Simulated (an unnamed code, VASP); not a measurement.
# Cross-check of TaS2 (1T-TaS2 bilayer, AB) between VASP and the unnamed code

One calculation is typed for both programs; each brings its own data sets. How far apart do they land? The structure shown is the start of the unnamed-code relaxation below; VASP solves that cell, so the two are compared at the walk's first step.

Method: plane waves, with VASP 6.6.1 beside it; PBEsol with D3(BJ), in the unnamed code.

### Step 1. Starting point

The cell holds 6 atoms: 4 S and 2 Ta. Its edges and angles: a = 3.340 Å, b = 3.340 Å, c = 50.976 Å, α = 90.0°, β = 90.0°, γ = 120.0°. Vacuum lies along c.

Structure file:

```cif
data_structure
_symmetry_space_group_name_H-M 'P 1'
_symmetry_Int_Tables_number 1
_cell_length_a 3.3400
_cell_length_b 3.3400
_cell_length_c 50.9759
_cell_angle_alpha 90.000
_cell_angle_beta 90.000
_cell_angle_gamma 120.000
_cell_volume 492.48
loop_
_atom_site_label
_atom_site_type_symbol
_atom_site_fract_x
_atom_site_fract_y
_atom_site_fract_z
_atom_site_occupancy
S1 S 0.66667 0.33333 0.40215 1
S2 S 0.33333 0.66667 0.47057 1
S3 S 0.00000 0.00000 0.52943 1
S4 S 0.66667 0.33333 0.59785 1
Ta5 Ta 0.00000 0.00000 0.43636 1
Ta6 Ta 0.33333 0.66667 0.56364 1
```

### Step 2. The unnamed code: relaxation, PBEsol with D3(BJ)

The unnamed code runs on its default PAW (the set named soft_2) files.

The two programs are compared at the cell with which this relaxation starts, whose forces are those of its first step.

The input, input.yaml:

```yaml
crystal:
  lattice:
    - [3.34, 0.0, 0.0]
    - [-1.67, 2.8925248486, 0.0]
    - [0.0, 0.0, 50.9759204895]
  atoms:
    - { symbol: S, position: [0.6666666667, 0.3333333333, 0.4021506586] }
    - { symbol: Ta, position: [0.0, 0.0, 0.4363625004], spin: 1.0 }
    - { symbol: S, position: [0.3333333333, 0.6666666667, 0.4705743421] }
    - { symbol: S, position: [0.0, 0.0, 0.5294256579] }
    - { symbol: Ta, position: [0.3333333333, 0.6666666667, 0.5636374996], spin: -1.0 }
    - { symbol: S, position: [0.6666666667, 0.3333333333, 0.5978493414] }
  periodic: [true, true, false]
magnetization:
  spin_polarized: true
kpoints:
  mp_grid: { grid: [12, 12, 1] }
hamiltonian:
  xc: pbesol
  dispersion: d3bj
scf:
  occupations: { method: fermi_dirac, width: 0.05 }
  convergence: { dr2_threshold: 1.0e-09 }
relax:
  f_tol: 0.004
  max_steps: 90
  cell: {}
output:
  write_potential: true
  write_density: true
  volumetric_format: npy
```

Started as:

```sh
dft run input.yaml --threads 4 --pin off --max-ram 6144MiB --backend cpu --events-out ev --progress --plain --runs-dir out
```

Numbers of over 12 decimals in the logs are rounded to 6 here.

What it wrote:

```text
Warning: relax.cell: scf.convergence.dr2_threshold = 1e-9 eV is looser than the 1.50361845934e-10 eV advised for a relaxation that steers and ends on the stress (1e-10 eV for each atom of the cell: 6, times the square of relax.cell.stress_2d_tol = 0.05 N/m over 20.0 Å (the atoms' height at the walk's start and 5 Å past either face), 2.503e-2 GPa, over a crystal's default 0.05). What an SCF threshold leaves in a stress goes as its square root, and in the free energy as the threshold itself, and one threshold admits the most on a small cell: [figures from the program's tests cut] Set scf.convergence.dr2_threshold to 1.50361845934e-10 eV or tighter. [rest of the remark cut]
Engine: dft, x86_64-unknown-linux-gnu
Pseudopotentials: kind: paw
Pseudopotential: S, paw, valence charge 6, recommended cutoff 420 eV (normal), S.paw
Pseudopotential: Ta, paw, valence charge 13, recommended cutoff 420 eV (normal), Ta.paw
Functional definition: PBEsol
  exchange = pbesol_x
  correlation = pbesol_c
Crystal: 6 atoms, lattice volume = 492.480 Å³
Basis set: ecut = 420 eV, 9747 PW (Γ), exchange–correlation on 48×48×720 points (8 copies of the dense FFT grid, shifted against one another)
Bands: 32, of which v1, the nominal top of the filled ones, is band 25 counted from 1 (24 counted from 0)
Symmetry: 6 space group operations
Space group: P3m1 (ITA 156), of the structure as read, at distance tolerance 7.9e-5 Å
Magnetic group: BNS 164.87 (UNI 1317), of the structure as read, at distance tolerance 7.9e-5 Å
k-points: 19 of 144 (time reversal used)
Non-local potential: S, projectors of the file, l = 0: 2, l = 1: 2, l = 2: 2
Non-local potential: Ta, projectors of the file, l = 0: 3, l = 1: 2, l = 2: 2, l = 3: 1
PAW form: soft (Blöchl's): semilocal exchange-correlation on the pseudo side does not see the compensation charge
PAW frozen core: S, regenerated for the run's functional, and the local potential with it (the file was generated under x = pbe(κ = 0.804, μ = 0.219515), c = pbe(β = 0.066725))
PAW frozen core: Ta, regenerated for the run's functional, and the local potential with it (the file was generated under x = pbe(κ = 0.804, μ = 0.219515), c = pbe(β = 0.066725))
PAW one-centre angular grid: S, 110 points (default); XC on 64 Gauss nodes
PAW one-centre angular grid: Ta, 590 points (default); XC on 64 Gauss nodes
Initial density: superposition of atomic densities (neutral atoms: chi_scale 0, normalization atom)
Starting moments: Σ|m| = 2 μB on 2 of 6 sites
Starting magnetic order: antiferromagnet; an inversion exchanges its spin sublattices: spin-degenerate at every k-point
Initial wavefunctions: pseudopotential atomic-orbital guess
Functional: x = pbesol(κ = 0.804, μ = 0.123457), c = pbesol(β = 0.046)
SCF iter   1: F=—  HF=-23160.267739 eV  |F-HF|=—  |Δ(HF+E_count)|=         —  Δρ=1.19e-2 (↑1.19e-2 ↓1.19e-2)  dr2=3.59e0  dr2_m=9.47e-2  M=0.000 μB ∫|m|=1.137 μB  β_m=0.30  ethr=3.10e-3  ⟨swp⟩=11.4  Hψ=8410  notcnv=0
Mixer restart at iter 1: flushing history
preconditioner: auto → LDOS  [metal: Δε(μ)=0.110 eV  Ē_g=7.976 eV  σ=0.050 eV  W_gap=0.48  n_scr=30 (ndim 8)  ℏωp=9.8 eV  f_vac=0.727  D(μ)=2.32/eV (n_scr^D=14)]
spin=Collinear: LDOS preconditioning applied to the charge; magnetization (m = ρ↑ − ρ↓) channel mixes plain (no charge-response kernel on spin).
SCF iter   2: F=—  HF=-23159.591128 eV  |F-HF|=—  |Δ(HF+E_count)|=   6.77e-1  Δρ=7.77e-3 (↑7.77e-3 ↓7.77e-3)  dr2=1.24e0  dr2_m=5.64e-2  M=-0.000 μB ∫|m|=1.025 μB  β_m=0.50  ethr=3.10e-3  ⟨swp⟩=3.2  Hψ=2340  notcnv=0  defer=34
preconditioner: auto → Resta (q_TF=auto, 1.863 Å⁻¹)  ε∞=2.6  [insulator: Δε(μ)=0.170 eV  Ē_g=7.783 eV  σ=0.050 eV  W_gap=0.63  n_scr=30 (ndim 8)  ℏωp=9.8 eV  f_vac=0.728  D(μ)=2.42/eV (n_scr^D=14)  ε∞_Penn≈2.6  vacuum switching on, ρ_ref=4.4e-3 e/Å³]
spin=Collinear: Resta preconditioning applied to the charge; magnetization (m = ρ↑ − ρ↓) channel mixes plain (no charge-response kernel on spin).
SCF iter   3: F=—  HF=-23159.411175 eV  |F-HF|=—  |Δ(HF+E_count)|=   1.80e-1  Δρ=2.80e-3 (↑2.79e-3 ↓2.80e-3)  dr2=8.18e-2  dr2_m=1.24e-2  M=-0.000 μB ∫|m|=0.727 μB  β_m=0.67  ethr=2.49e-3  ⟨swp⟩=4.5  Hψ=3170  notcnv=0  defer=34
SCF iter   4: F=—  HF=-23159.485332 eV  |F-HF|=—  |Δ(HF+E_count)|=         —  Δρ=2.34e-3 (↑2.28e-3 ↓2.34e-3)  dr2=7.54e-2  dr2_m=1.88e-2  M=0.003 μB ∫|m|=0.325 μB  β_m=0.67  ethr=1.64e-4  ⟨swp⟩=4.1  Hψ=3238  notcnv=0  defer=39
[...]
spin=Collinear: LDOS preconditioning applied to the charge; magnetization (m = ρ↑ − ρ↓) channel mixes plain (no charge-response kernel on spin).
SCF iter   2: F=—  HF=-23160.919252 eV  |F-HF|=—  |Δ(HF+E_count)|=   1.20e-4  Δρ=2.55e-6 (↑2.55e-6 ↓2.55e-6)  dr2=1.84e-8  dr2_m=1.01e-11  M=0.000 μB ∫|m|=0.000 μB  β_m=0.61  ethr=2.26e-10  ⟨swp⟩=4.3  Hψ=3692  notcnv=0
SCF iter   3: F=—  HF=-23160.919252 eV  |F-HF|=—  |Δ(HF+E_count)|=   1.69e-8  Δρ=4.60e-7 (↑4.57e-7 ↓4.60e-7)  dr2=1.39e-9  dr2_m=1.59e-12  M=0.000 μB ∫|m|=0.000 μB  β_m=0.58  ethr=3.69e-11  ⟨swp⟩=3.7  Hψ=2818  notcnv=0
SCF iter   4: F=—  HF=-23160.919252 eV  |F-HF|=—  |Δ(HF+E_count)|=   4.13e-9  Δρ=9.93e-8 (↑9.63e-8 ↓9.93e-8)  dr2=1.60e-10  dr2_m=5.59e-13  M=0.000 μB ∫|m|=0.000 μB  β_m=0.74  ethr=2.77e-12  ⟨swp⟩=3.0  Hψ=2620  notcnv=0
SCF iter   5: F=-23160.919252 eV  HF=-23160.919252 eV  |F-HF|=2.62e-10  |Δ(HF+E_count)|=  9.57e-10  Δρ=2.82e-8 (↑2.55e-8 ↓2.82e-8)  dr2=1.10e-10  dr2_m=8.05e-14  M=0.000 μB ∫|m|=0.000 μB  ethr=1.00e-12  ⟨swp⟩=13.7  Hψ=9908  notcnv=0
the starting moments were not kept: the SCF closed with an absolute magnetisation of 9.6e-7 μB, where they sum to 2 μB in size (2 sites). That is at most 0.1 of that sum. Measured as dr2_m measures the in/out step, that magnetisation stands 5.0e-14 eV from none, at or under the dr2_threshold of 1.0e-9 eV: it is no larger than a step whose dr2_m would equal this threshold.
SCF 8 converged in 5 iterations: F = -23160.919252 eV  dr2 = 1.10e-10
relax step   8: F+E_penalty+E_count = -23160.91925232 eV  Δ(F+E_penalty+E_count) = +4.635e-4 eV  max|allowed force component| = 2.058e-4 eV/Å  Δτ_max = 0.0000 Å  P = -0.003 N/m  Ω = 477.561 Å³  fix = [c, alpha, beta]  reactions: c +0.000 N/m  stress off target by 2.62e-3 N/m on what of the cell is left free  SCF on the basis re-selected at this cell (its energy is not comparable with the rows above)  (5 SCF iters)
basis re-selected at this cell: Δ(F+E_penalty+E_count) = +4.635e-4 eV, ΔP = -0.002 N/m vs the last step (what re-selecting the basis moved, of the pressure what is left beyond the Pulay correction that the steps carried, after the strain that the cell walked since its last selection, with what the two solves' SCF thresholds leave and, on support functions, any second-order correction that the steps lacked; it is no m [...]
WARN: The output density's exchange-correlation potential varies sharply where the density is thin. Do not read a vacuum level from v_tot or v_xc, or from such a field of the output density. On a cell that repeats whose density bears no net charge and no dipole along the vacuum's axis use v_es (v_loc + v_h of the components); under efield.dipole_correction with no amplitude use v_es + v_field, which holds any externa [...]
SCF converged after 5 iterations
Magnetization: 0.0000 μB (25.0000 up, 25.0000 down)
Absolute magnetization: 0.0000 μB (∫|ρ↑−ρ↓|, with the PAW one-centre terms)
Spin contamination: 0.0000 ħ² per cell (⟨S²⟩ above its minimum at these occupations)
Per-site moments (μB) at R_I (Å): [(-4.658990331937279e-8, 1.010951), (1.891669416055828e-7, 1.008821), (-3.023872692166336e-8, 1.008821), (2.8628172459443788e-8, 1.008821), (-1.8667821742905275e-7, 1.008821), (4.911959157593031e-8, 1.010951)]
Free energy (F): -23160.919252 eV
Harris-Foulkes:  -23160.919252 eV  (|F-HF|=2.62e-10)
Internal energy: -23160.897417 eV  (E = F + TS)
E sigma→0 (E₀):  -23160.908334 eV
Entropy (-TS):   -0.021836 eV (-3.639 meV/atom)
Fermi energy:    -5.146633 eV
--- Per-component energies (eV) ---
  E_band       = -1155.850203
  E_kinetic    = 1163.626981
  E_local      = -223024.516159  (includes V_loc(G=0)·N_el)
  E_nonlocal   = 149.082995
  E_hartree    = 110783.498373
  E_xc         = -820.762515
  E_vxc        = -760.026719  (∫ρ·V_xc dr)
  E_paw        = -18882.167795  (= ΣΔE_a)
  E_vpaw       = -251.014462  (= ΣTr[D̂ρ^β])
  E_aug_tail   = 0.000292  (compensation charges beyond the density's cutoff)
  E_ewald      = 107471.545342
  E_disp       = -1.880020  (pairwise vdW)
  E_core_change = 0.675090  (= ΣΔE_core)
  E_smearing   = -0.021836  (= −TS)
  E_closure    = -0.000000  (closes the sum)
  Σ components = -23160.919252   (vs F -23160.919252, Δ=0.00e0)
--- Forces (eV/Å), atoms counted from 1 ---
  atom   1  S      0.00000000     0.00000000    -0.00020537
  atom   2  Ta     0.00000000     0.00000000     0.00017787
  atom   3  S      0.00000000     0.00000000    -0.00002944
  atom   4  S      0.00000000    -0.00000000     0.00002877
  atom   5  Ta     0.00000000    -0.00000000    -0.00017760
  atom   6  S      0.00000000     0.00000000     0.00020578
  max |Σ_I F_I| component: 2.49e-9 eV/Å
--- 2D stress c σ (N/m, compression-positive) ---
       -0.002620      -0.000000       0.000000
        0.000000      -0.002620      -0.000000
        0.000000      -0.000000       0.000000
  P = ½ c Tr σ = -0.0026 N/m
--- Band table (eV; the first three rows and the last of 38) ---
  k-point 0 ↑: bands = [... 21 lower, -5.7045, -5.5829, -5.5829, -5.0016, -4.9205, -4.9205, -4.8975, -4.8975, ... 3 higher]
  k-point 1 ↑: bands = [... 21 lower, -6.4675, -6.1695, -6.0546, -5.0432, -4.8472, -4.4903, -4.4549, -4.3813, ... 3 higher]
  k-point 2 ↑: bands = [... 21 lower, -6.7907, -6.7323, -6.6128, -5.3342, -5.1347, -4.0657, -3.8419, -3.7379, ... 3 higher]
  k-point 18 ↓: bands = [... 21 lower, -8.7311, -8.2604, -8.2604, -3.7711, -3.5228, -3.5228, -3.3817, -3.3817, ... 3 higher]
  the weakly bound empty levels are not read free of the cell's end (no_gap_told)
--- Relaxed structure (7 steps of the walk, 7 accepted, 1 SCFs on fresh bases) ---
  F+E_penalty+E_count = -23160.91925232 eV   max|allowed force component| = 2.058e-4 eV/Å   (the final SCF, on the basis selected at the relaxed cell)
  cell:  # Å, volume = 477.5606 Å³
    - [3.289019, 0, 0]
    - [-1.644510, 2.848374, 0]
    - [0, 0, 50.9759204895]
  atoms:
    - { symbol: S, position: [0.666667, 0.333333, 0.412776] }
    - { symbol: Ta, position: [0, 0, 0.443170] }
    - { symbol: S, position: [0.333333, 0.666667, 0.473404] }
    - { symbol: S, position: [0, 0, 0.526596] }
    - { symbol: Ta, position: [0.333333, 0.666667, 0.556830] }
    - { symbol: S, position: [0.666667, 0.333333, 0.587224] }
```

It took 1.7 min on 4 threads of Intel Xeon Platinum 8488C (Sapphire Rapids), shared host; peak memory 1.2 GiB.

In the SCF lines HF is the Harris–Foulkes energy and dr2 the Hartree energy of the density residual, in eV; the loop may stop once dr2 is under the threshold and the program's other checks hold. Hψ counts applications of the Hamiltonian.

[end of part 1 of 2]

[Lines on the potential files, build, host, timing and source positions are cut from VASP's logs without a mark.]

[Logs are printed without paths, hosts, clocks, repeated set-up lines and the standing remarks that a program may print on its own settings, such as how far it seeks lower states.]

[Hosts, paths, dates, database ids (printed as entryN), source tags and the programs' standing remarks are cut or masked in the printed files.]

[VASP runs that did not converge can be left out without a line of their own.]
